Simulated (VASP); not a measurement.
# BIr (Cmmm) in VASP: single point with PBE

Aim: the single point of BIr with PBE.

All numbers are computed with VASP 6.6.1; they aren't measurements. Logs are shortened: lines on timing, memory, paths and dates and some standing lists are left out, and cuts for length are marked.

## 1. The cell of the first run

It takes space group Cmmm (No. 65, orthorhombic). Conventional cell: a = 3.749 Å, b = 4.573 Å, c = 2.500 Å, α = 90.00°, β = 90.00°, γ = 90.00°. Within 2.6 Å of B (site symmetry mmm) lie 4 Ir at 1.87 to 2.29 Å and 2 B at 2.50 Å. Within 2.6 Å of Ir (site symmetry mmm) lie 4 B at 1.87 to 2.29 Å and 2 Ir at 2.50 Å.

The cell was generated, and may not be a known phase.

## 2. Single point, PBE

Input file INCAR:

```
PREC = Accurate
ENCUT = 500
EDIFF = 1E-6
ISMEAR = 0
SIGMA = 0.1
LREAL = False
LASPH = True
NELM = 120
ALGO = Normal
ISIF = 2
LWAVE = False
LCHARG = True
GGA = PE
LELF = True
LVHAR = True
NBANDS = 13
GGA_COMPAT = False
```

Input file KPOINTS:

```
regular mesh
0
Gamma
  6 6 6
```

Input file POSCAR:

```
BIr
1.0
    1.8745995200     -2.2863163400      0.0000000000
    1.8745995200      2.2863163400      0.0000000000
    0.0000000000      0.0000000000      2.5002177000
B Ir
1 1
Direct
    0.0000000000      0.0000000000      0.0000000000
    0.5000000000      0.5000000000      0.0000000000
```

Potentials or basis: VASP PAW PBE potentials, release 64 (B, Ir).

Run with:

```
$ cat potpaw_PBE.64/B/POTCAR potpaw_PBE.64/Ir/POTCAR > POTCAR
$ mpirun -np 1 vasp_std > vasp.out
```

OUTCAR:

```text
PREC = Accurate
   ENCUT = 500
   EDIFF = 1E-6
   ISMEAR = 0
   LREAL = False
   LASPH = True
   NELM = 120
   ISIF = 2
   GGA = PE

 ion  position               nearest neighbor table
   1  0.000  0.000  0.000-   2 1.87   2 1.87   2 2.29   2 2.29
   2  0.500  0.500  0.000-   1 1.87   1 1.87   1 2.29   1 2.29

  LATTYP: Found a base centered orthorhombic cell.
 ALAT       =     3.7491990400
 B/A-ratio  =     1.2196292145
 C/A-ratio  =     0.6668671557

  Lattice vectors:

 A1 = (   1.8745995200,  -2.2863163400,   0.0000000000)
 A2 = (   1.8745995200,   2.2863163400,   0.0000000000)
 A3 = (   0.0000000000,   0.0000000000,   2.5002177000)

Analysis of symmetry for initial positions (statically):
=====================================================================
 Subroutine PRICEL returns:
 Original cell was already a primitive cell.

 Routine SETGRP: Setting up the symmetry group for a
 base centered orthorhombic supercell.

 Subroutine GETGRP returns: Found  8 space group operations
 (whereof  8 operations were pure point group operations)
 out of a pool of  8 trial point group operations.

The static configuration has the point symmetry D_2h.

Analysis of symmetry for dynamics (positions and initial velocities):
=====================================================================
 Subroutine PRICEL returns:
 Original cell was already a primitive cell.

 Routine SETGRP: Setting up the symmetry group for a
 base centered orthorhombic supercell.

 Subroutine GETGRP returns: Found  8 space group operations
 (whereof  8 operations were pure point group operations)
 out of a pool of  8 trial point group operations.

The dynamic configuration has the point symmetry D_2h.

 Subroutine INISYM returns: Found  8 space group operations
 (whereof  8 operations are pure point group operations),
 and found     1 'primitive' translations

----------------------------------------------------------------------------------------

                                     Primitive cell

  volume of cell :      21.4315

  direct lattice vectors                    reciprocal lattice vectors
     1.874599520 -2.286316340  0.000000000     0.266723636 -0.218692397  0.000000000
     1.874599520  2.286316340  0.000000000     0.266723636  0.218692397  0.000000000
     0.000000000  0.000000000  2.500217700     0.000000000  0.000000000  0.399965171

  length of vectors
     2.956580080  2.956580080  2.500217700     0.344917182  0.344917182  0.399965171

  position of ions in fractional coordinates (direct lattice)
     0.000000000  0.000000000  0.000000000
     0.500000000  0.500000000  0.000000000

  ion indices of the primitive-cell ions
   primitive index   ion index
                 1           1
                 2           2

----------------------------------------------------------------------------------------

 KPOINTS: regular mesh

Automatic generation of k-mesh.
 Grid dimensions read from file:
 generate k-points for:    6    6    6

 Generating k-lattice:

  Cartesian coordinates                     Fractional coordinates (reciprocal lattice)
     0.044453939 -0.036448733  0.000000000     0.166666667 -0.000000000  0.000000000
     0.044453939  0.036448733  0.000000000    -0.000000000  0.166666667  0.000000000
     0.000000000  0.000000000  0.066660862     0.000000000  0.000000000  0.166666667

  Length of vectors
     0.057486197  0.057486197  0.066660862

  Shift w.r.t. Gamma in fractional coordinates (k-lattice)
     0.000000000  0.000000000  0.000000000

 Subroutine IBZKPT returns following result:
 ===========================================

 Found     52 irreducible k-points:

 Following reciprocal coordinates:
            Coordinates               Weight
  0.000000  0.000000  0.000000      1.000000
  0.166667  0.000000  0.000000      4.000000
  0.333333  0.000000  0.000000      4.000000
  0.500000  0.000000  0.000000      2.000000
  0.166667  0.166667  0.000000      2.000000
  0.333333  0.166667  0.000000      4.000000
[... 16 lines left out ...]
  0.333333  0.333333  0.166667      4.000000
  0.500000  0.333333  0.166667      8.000000
 [... further k-points ...]
   k-points           NKPTS =     52   k-points in BZ     NKDIM =     52   number of bands    NBANDS=     13
   number of dos      NEDOS =    301   number of ions     NIONS =      2
   total plane-waves  NPLWV =  10368
   dimension x,y,z NGX =    24 NGY =   24 NGZ =   18
   dimension x,y,z NGXF=    48 NGYF=   48 NGZF=   36
   ions per type =               1   1
   NGX,Y,Z   is equivalent  to a cutoff of  13.49, 13.49, 11.97 a.u.
   NGXF,Y,Z  is equivalent  to a cutoff of  26.99, 26.99, 23.94 a.u.
 SYSTEM =  unknown system
   PREC   = accura    normal or accurate (medium, high low for compatibility)
   ISTART =      0    job   : 0-new  1-cont  2-samecut
   ICHARG =      2    charge: 1-file 2-atom 10-const
   ISPIN  =      1    spin polarized calculation?
   LNONCOLLINEAR =      F non collinear calculations
   LSORBIT =      F    spin-orbit coupling
   LASPH  =      T    aspherical Exc in radial PAW
   ENCUT  =  500.0 eV  36.75 Ry    6.06 a.u.   5.39  5.39  4.56*2*pi/ulx,y,z
   NELM   =    120;   NELMIN=  2; NELMDL= -5     # of ELM steps
   EDIFF  = 0.1E-05   stopping-criterion for ELM
   LREAL  =      F    real-space projection
   EDIFFG = 0.1E-04   stopping-criterion for IOM
   NSW    =      0    number of steps for IOM
   IBRION =     -1    ionic relax: 0-MD 1-quasi-New 2-CG
   NFREE  =      0    steps in history (QN), initial steepest desc. (CG)
   ISIF   =      2    stress and relaxation
   ISYM   =      2    0-nonsym 1-usesym 2-fastsym
   POTIM  = 0.5000    time-step for ionic-motion
   TEBEG  =    0.0;   TEEND  =   0.0 temperature during run
   PSTRESS=    0.0 pullay stress
   NELECT =      12.0000    total number of electrons
   NUPDOWN=      -1.0000    fix difference up-down
   EMIN   =  10.00;   EMAX   =-10.00  energy-range for DOS
   EFERMI =   0.00;   METHOD = LEGACY
   ISMEAR =     0;   SIGMA  =   0.10  broadening in eV -4-tet -1-fermi 0-gaus
   EFERMI_NEDOS =   21; number of points for ismear=-14 and -15
   IALGO  =     38    algorithm
   IMIX   =      4    mixing-type and parameters
     AMIX     =   0.40;   BMIX     =  1.00
     AMIX_MAG =   1.60;   BMIX_MAG =  1.00
  volume/ion in A,a.u.               =      10.72        72.31
  Fermi-wavevector in a.u.,A,eV,Ry     =   1.349329  2.549861 24.771957  1.820687
  Thomas-Fermi vector in A             =   2.476924
   LORBIT       =      0    0 simple, 1 ext, 2 COOP (PROOUT), +10 PAW based schemes
   GGA     = PE    functional components
   LHFCALC =     F    Hartree Fock is set to
   AEXX    =    0.0000 exact exchange contribution
   IVDW    =     0    specifies the selected vdW correction
   LEPSILON=     F    determine dielectric tensor
   LRPA    =     F    only Hartree local field effects (RPA)
 non-spin polarized calculation
 Gauss-broadening in eV      SIGMA  =   0.10
  energy-cutoff  :      500.00
  volume of cell :       21.43
 maximum number of plane-waves:       558
 NGX is ok and might be reduce to    24
   NGX = 11   NGY = 11   NGZ =  9

 number of electron      12.0000001 magnetization

 Free energy of the ion-electron system (eV)
  ---------------------------------------------------
  ext. energy  EPLUGINS =         0.00000000
  ---------------------------------------------------
  free energy    TOTEN  =       -13.24251715 eV

  energy without entropy =      -13.23327940  energy(sigma->0) =      -13.23789828

 E-fermi :   9.1922     XC(G=0): -13.1242

 val. band max:        9.1852346055   @ k =   0.5000   0.3333   0.1667
 cond. band min:       9.2007427595   @ k =   0.5000   0.5000   0.3333
 fundamental gap:      0.0155081540
 Fermi energy:         9.1922142195

 k-point     1 :       0.0000    0.0000    0.0000
  band No.  band energies     occupation
      1      -4.1016      2.00000
      2       2.5555      2.00000
      3       2.9256      2.00000
      4       5.8569      2.00000
      5       8.8658      2.00000
      6       9.5961      0.00000
      7       9.8663      0.00000
      8      10.2949      0.00000
      9      14.1321      0.00000
     10      20.2634      0.00000
     11      25.0997      0.00000
     12      27.0236      0.00000
     13      27.2506      0.00000

 k-point     2 :       0.1667    0.0000    0.0000
  band No.  band energies     occupation
      1      -3.5126      2.00000
      2       2.6065      2.00000
      3       2.7469      2.00000
      4       4.6935      2.00000
      5       8.3382      2.00000
      6       9.2463      0.44411
      7       9.4615      0.00014
      8      12.1837      0.00000
      9      15.1775      0.00000
     10      21.9497      0.00000
     11      22.4028      0.00000
     12      25.7424      0.00000
     13      27.5717      0.00000

 k-point     3 :       0.3333    0.0000    0.0000
  band No.  band energies     occupation
      1      -1.9256      2.00000
      2       1.8496      2.00000
      3       2.6090      2.00000
      4       3.3237      2.00000
      5       7.4547      2.00000
      6       8.7301      2.00000
      7       9.3870      0.00586
      8      15.8489      0.00000
      9      17.1101      0.00000
     10      19.0817      0.00000
     11      24.0149      0.00000
     12      25.0689      0.00000
     13      27.5055      0.00000

 k-point     4 :       0.5000    0.0000    0.0000
  band No.  band energies     occupation
      1      -0.2185      2.00000
      2       0.7675      2.00000
      3       1.9466      2.00000
      4       2.9405      2.00000
      5       7.0902      2.00000
      6       9.2180      0.71524
      7       9.3669      0.01347
      8      17.1668      0.00000
      9      18.1603      0.00000
     10      18.2623      0.00000
     11      23.1624      0.00000
     12      25.5489      0.00000
     13      27.6495      0.00000

 k-point     5 :       0.1667    0.1667    0.0000
  band No.  band energies     occupation
      1      -2.5949      2.00000
      2       2.4424      2.00000
      3       2.5820      2.00000
      4       3.3796      2.00000
      5       7.7875      2.00000
      6       9.2712      0.26421
      7      10.0946      0.00000
      8      11.7474      0.00000
      9      16.6409      0.00000
     10      21.1196      0.00000
     11      24.4410      0.00000
     12      25.4126      0.00000
     13      30.1998      0.00000
[... 257 lines left out ...]
 k-point    22 :      -0.1667    0.1667    0.1667
  band No.  band energies     occupation
      1      -2.7424      2.00000
      2       3.5819      2.00000
      3       3.7471      2.00000
      4       4.0527      2.00000
      5       7.2236      2.00000
      6       7.7884      2.00000
      7      11.0934      0.00000
      8      12.4959      0.00000
      9      13.7308      0.00000
     10      21.3052      0.00000
     11      23.7871      0.00000
     12      24.5700      0.00000
     13      26.9230      0.00000

 k-point    23 :       0.3333    0.3333    0.1667
  band No.  band energies     occupation
      1      -0.4245      2.00000
      2       2.4871      2.00000
      3       3.1052      2.00000
      4       4.5221      2.00000
      5       6.4241      2.00000
      6       7.2345      2.00000
      7      11.3627      0.00000
      8      11.4970      0.00000
      9      15.4556      0.00000
     10      22.4737      0.00000
     11      22.9836      0.00000
     12      24.2781      0.00000
     13      28.2446      0.00000

 k-point    24 :       0.5000    0.3333    0.1667
  band No.  band energies     occupation
      1      -1.1427      2.00000
      2       3.0832      2.00000
      3       4.4823      2.00000
      4       4.8000      2.00000
      5       7.2317      2.00000
      6       7.7266      2.00000
      7       9.1852      1.07863
      8      12.2185      0.00000
      9      14.6244      0.00000
     10      19.1021      0.00000
     11      22.7651      0.00000
     12      23.9107      0.00000
     13      28.7481      0.00000

 [... further k-points ...]
[... 5 lines left out ...]
  --------------------------------------------------------------------------------------
  -------------------------------------------------------------------------------------
  Total       15.6916779     -1.8702904      9.8063999      0.0000000      0.0000000      0.0000000
  in kB     1173.0791715   -139.8192563    733.1072887      0.0000000      0.0000000      0.0000000
  external PRESSURE =     588.7890680 kB  Pullay stress =       0.0000000 kB

 VOLUME and BASIS-vectors are now :
 -----------------------------------------------------------------------------
  energy-cutoff  :      500.00
  volume of cell :       21.43
      direct lattice vectors                 reciprocal lattice vectors
     1.874599520 -2.286316340  0.000000000     0.266723636 -0.218692397  0.000000000
     1.874599520  2.286316340  0.000000000     0.266723636  0.218692397  0.000000000
     0.000000000  0.000000000  2.500217700     0.000000000  0.000000000  0.399965171

 POSITION                                       TOTAL-FORCE (eV/Angst)
 -----------------------------------------------------------------------------------
      0.00000      0.00000      0.00000        -0.000000      0.000000      0.000000
      1.87460      0.00000      0.00000         0.000000     -0.000000      0.000000
 -----------------------------------------------------------------------------------
    total drift:                               -0.000000     -0.000000     -0.000000

  FREE ENERGIE OF THE ION-ELECTRON SYSTEM (eV)
  ---------------------------------------------------
  free  energy   TOTEN  =       -13.2425171524 eV

  energy  without entropy=      -13.2332794029  energy(sigma->0) =      -13.23789828
```

Wall time 16 s (1 thread of Intel Xeon 8481C, shared host); peak memory 0.14 GiB.

Results:

```yaml
Free_energy: -13.2425 eV
Pressure: 58.9 GPa
Band_gap_on_the_k_mesh: zero (bands 6 and 7 overlap by 2.50 eV)
```

Stress tensor (GPa, compression positive):
```
117.31   0.00   0.00
  0.00 -13.98   0.00
  0.00   0.00  73.31
```

Caveat: the k points lie up to 0.42 Å⁻¹ apart, too coarse for converged energies and pressures of a metal; spin-orbit coupling is left out, which moves the levels of the heavy elements.
